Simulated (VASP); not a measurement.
Method: r2SCAN meta-GGA, VASP's PBE PAW potentials (set 64) (plane waves; VASP).

A VASP calculation is set up with these files.

### INCAR
```
SYSTEM = O2
PREC = Accurate
ENCUT = 520
EDIFF = 1E-6
NELM = 100
ALGO = Normal
LREAL = .FALSE.
LASPH = .TRUE.
ISMEAR = 0
SIGMA = 0.05
METAGGA = R2SCAN
LMIXTAU = .TRUE.
ISPIN = 2
LORBIT = 11
LWAVE = .FALSE.
LCHARG = .FALSE.
ISIF = 2
```

### POSCAR
```
O2
1
    1.6636409422     0.9605037091     3.7111491493
   -1.6636409422     0.9605037091     3.7111491493
    0.0000000000    -1.9210074182     3.7111491493
O
2
Direct
  0.9450601729   0.9450601729   0.9450601729
  0.0549398271   0.0549398271   0.0549398271
```

KPOINTS:
```
Automatic mesh
0
Gamma
10 10 10
0 0 0
```

POTCAR, in this order: O (PBE.64 set). Program: vasp_std. The INCAR's line for the spin-polarised start is left out here.

The resulting files:

**OUTCAR**
```
 ion  position               nearest neighbor table
   1  0.945  0.945  0.945-   2 1.22
   2  0.055  0.055  0.055-   1 1.22
  LATTYP: Found a trigonal (rhomboedric) cell.
 ALAT       =     4.1788630712
 COS(alpha) =     0.6830191595
 Subroutine PRICEL returns:
 Original cell was already a primitive cell.
 Subroutine GETGRP returns: Found 12 space group operations
The static configuration has the point symmetry D_3d.
The dynamic configuration has the point symmetry D_3d.
The overall configuration has the point symmetry D_3d.
 Subroutine INISYM returns: Found 12 space group operations
 Subroutine IBZKPT returns following result:
 Found    116 irreducible k-points:

 Following reciprocal coordinates:
            Coordinates               Weight
  0.000000  0.000000  0.000000      1.000000
  0.100000  0.000000  0.000000      6.000000
  0.200000  0.000000  0.000000      6.000000
  0.300000  0.000000  0.000000      6.000000
  0.400000  0.000000  0.000000      6.000000
  0.500000  0.000000  0.000000      3.000000
  0.100000  0.100000  0.000000      6.000000
  0.200000  0.100000  0.000000     12.000000
  0.300000  0.100000  0.000000     12.000000
  0.400000  0.100000  0.000000     12.000000
  0.500000  0.100000  0.000000     12.000000
 -0.400000  0.100000 -0.000000     12.000000
 -0.300000  0.100000 -0.000000     12.000000
 -0.200000  0.100000  0.000000     12.000000
 -0.100000  0.100000  0.000000      6.000000
  0.200000  0.200000  0.000000      6.000000
  0.300000  0.200000  0.000000     12.000000
  0.400000  0.200000  0.000000     12.000000
  0.500000  0.200000  0.000000     12.000000
 -0.400000  0.200000 -0.000000     12.000000
 -0.300000  0.200000 -0.000000     12.000000
 -0.200000  0.200000  0.000000      6.000000
  0.300000  0.300000  0.000000      6.000000
  0.400000  0.300000  0.000000     12.000000
  0.500000  0.300000  0.000000     12.000000
 -0.400000  0.300000  0.000000     12.000000
 -0.300000  0.300000  0.000000      6.000000
  0.400000  0.400000  0.000000      6.000000
  0.500000  0.400000  0.000000     12.000000
 -0.400000  0.400000  0.000000      6.000000
  0.500000  0.500000  0.000000      3.000000
  0.100000  0.100000  0.100000      2.000000
  0.200000  0.100000  0.100000      6.000000
  0.300000  0.100000  0.100000      6.000000
  0.400000  0.100000  0.100000      6.000000
  0.500000  0.100000  0.100000      6.000000
 -0.400000  0.100000  0.100000      6.000000
 -0.300000  0.100000  0.100000      6.000000
 -0.200000  0.100000  0.100000      6.000000
 -0.100000  0.100000  0.100000      6.000000
   k-points           NKPTS =    116   k-points in BZ     NKDIM =    116   number of bands    NBANDS=     10
   number of dos      NEDOS =    301   number of ions     NIONS =      2
   total plane-waves  NPLWV =  32768
   dimension x,y,z NGX =    32 NGY =   32 NGZ =   32
   dimension x,y,z NGXF=    64 NGYF=   64 NGZF=   64
   ions per type =               2
   PREC   = accura    normal or accurate (medium, high low for compatibility)
   ISTART =      0    job   : 0-new  1-cont  2-samecut
   ICHARG =      2    charge: 1-file 2-atom 10-const
   ISPIN  =      2    spin polarized calculation?
   LNONCOLLINEAR =      F non collinear calculations
   LSORBIT =      F    spin-orbit coupling
   INIWAV =      1    electr: 0-lowe 1-rand  2-diag
   ENCUT  =  520.0 eV  38.22 Ry    6.18 a.u.   7.77  7.77  7.77*2*pi/ulx,y,z
   NELM   =    100;   NELMIN=  2; NELMDL= -5     # of ELM steps
   EDIFF  = 0.1E-05   stopping-criterion for ELM
   LREAL  =      F    real-space projection
...
```

### OSZICAR
```
       N       E                     dE             d eps       ncg     rms          rms(c)
DAV:   1     0.405927034448E+02    0.40593E+02   -0.57967E+03  4696   0.101E+03
DAV:   2    -0.136742254503E+02   -0.54267E+02   -0.53165E+02  6588   0.204E+02
DAV:   3    -0.153737718216E+02   -0.16995E+01   -0.16576E+01  5678   0.376E+01
DAV:   4    -0.153838320761E+02   -0.10060E-01   -0.10041E-01  5986   0.296E+00
DAV:   5    -0.153838867350E+02   -0.54659E-04   -0.54651E-04  5574   0.165E-01    0.552E+00
DAV:   6    -0.114725423467E+02    0.39113E+01   -0.16475E+00  5464   0.132E+01    0.265E+00
DAV:   7    -0.104575455338E+02    0.10150E+01   -0.65105E-01  5406   0.926E+00    0.108E+00
DAV:   8    -0.119307861495E+02   -0.14732E+01   -0.47792E-01  4804   0.703E+00    0.668E-01
DAV:   9    -0.106254364380E+02    0.13053E+01   -0.19313E-01  5244   0.442E+00    0.266E-01
DAV:  10    -0.105368367795E+02    0.88600E-01   -0.33817E-02  4868   0.211E+00    0.162E-01
DAV:  11    -0.106375349442E+02   -0.10070E+00   -0.40866E-02  4834   0.239E+00    0.377E-02
DAV:  12    -0.106400781942E+02   -0.25432E-02   -0.19784E-03  4832   0.646E-01    0.132E-02
DAV:  13    -0.106415871451E+02   -0.15090E-02   -0.91393E-04  5140   0.395E-01    0.103E-02
DAV:  14    -0.106413713907E+02    0.21575E-03   -0.24201E-04  4786   0.203E-01    0.600E-03
DAV:  15    -0.106417172496E+02   -0.34586E-03   -0.13572E-04  4706   0.153E-01    0.278E-03
DAV:  16    -0.106417222965E+02   -0.50469E-05   -0.53647E-06  6340   0.318E-02    0.146E-03
DAV:  17    -0.106417278844E+02   -0.55880E-05   -0.12850E-06  4692   0.147E-02    0.403E-04
DAV:  18    -0.106417281165E+02   -0.23207E-06   -0.11187E-07  4690   0.474E-03
   1 F= -.10641728E+02 E0= -.10638890E+02  d E =-.567649E-02  mag=    -0.0000
```

### OUTCAR
```
------------------------ aborting loop because EDIFF is reached ----------------------------------------
  FORCE on cell =-STRESS in cart. coord.  units (eV):
  Direction    XX          YY          ZZ          XY          YZ          ZX
  --------------------------------------------------------------------------------------
  Total       -1.1869821     -1.1869825     -0.1614650      0.0000000      0.0000000      0.0000000
  in kB      -53.4486128    -53.4486309     -7.2706068      0.0000000      0.0000000      0.0000000
  external PRESSURE =     -38.0559502 kB  Pullay stress =       0.0000000 kB
  volume of cell :       35.58
      direct lattice vectors                 reciprocal lattice vectors
     1.663640942  0.960503709  3.711149149     0.300545621  0.173520066  0.089819439
    -1.663640942  0.960503709  3.711149149    -0.300545621  0.173520066  0.089819439
     0.000000000 -1.921007418  3.711149149     0.000000000 -0.347040131  0.089819439
 POSITION                                       TOTAL-FORCE (eV/Angst)
 -----------------------------------------------------------------------------------
      0.00000      0.00000     10.52178         0.000000      0.000000     -0.101600
      0.00000      0.00000      0.61167         0.000000      0.000000      0.101600
 -----------------------------------------------------------------------------------
    total drift:                               -0.000000     -0.000000      0.000000
  FREE ENERGIE OF THE ION-ELECTRON SYSTEM (eV)
  ---------------------------------------------------
  free  energy   TOTEN  =       -10.6417281165 eV

  energy  without entropy=      -10.6360516219  energy(sigma->0) =      -10.63888987

 total charge

# of ion       s       p       d       tot
------------------------------------------
    1        1.621   3.273   0.000   4.894
    2        1.621   3.273   0.000   4.894
--------------------------------------------------
tot          3.243   6.546   0.000   9.788

 magnetization (x)

# of ion       s       p       d       tot
------------------------------------------
    1       -0.000  -0.000   0.000  -0.000
    2        0.000   0.000   0.000   0.000
--------------------------------------------------
tot          0.000   0.000   0.000   0.000
```
(Selected blocks of OUTCAR.)

The run starts with opposite moments (0.8 and -0.8 μB) on the two atoms of the O2 molecule, and they vanish: the result is a non-magnetic state with partly filled π* bands. An O2 molecule's ground state is a triplet, with parallel spins on both atoms, so this energy, these forces and this stress aren't those of the magnetic ground state.

The structure comes from a computed database's O2 entry (R-3m); how it stands against other phases isn't given here. It was relaxed first.
